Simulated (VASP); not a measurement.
A 63-atom supercell of SiC (zinc blende) holds N on the C site with a neighbouring Si vacancy in charge state +0. It is relaxed twice with PBE, with the total moment held at 1 and at 3 μB, and the HSE06 energies are taken at these fixed structures. Level of theory: HSE06 screened hybrid, VASP's PBE PAW potentials (set 64) (plane waves; VASP). Run with PREC = Normal, LREAL = Auto, ISYM = 0, EDIFF = 1E-5, 400 eV cut-off, 1×1×1 Γ-centred mesh, Gaussian smearing of 0.050 eV, potentials Si C N.

The supercell is sampled at Γ alone, which is coarse: total energies, pressure and levels can be off, energies of defects by several tenths of an eV.

Task: Which spin state lies lower, and by how much?

Result: The state with 1 μB lies lower, by 0.23 eV. It is a broken-symmetry solution, with local moments of opposite sign around the vacancy, and not a pure doublet, so the difference is not a pure doublet–quartet splitting.

The cell is a supercell with a defect, built from SiC (zinc blende). The cell's shape comes from a PBE relaxation.
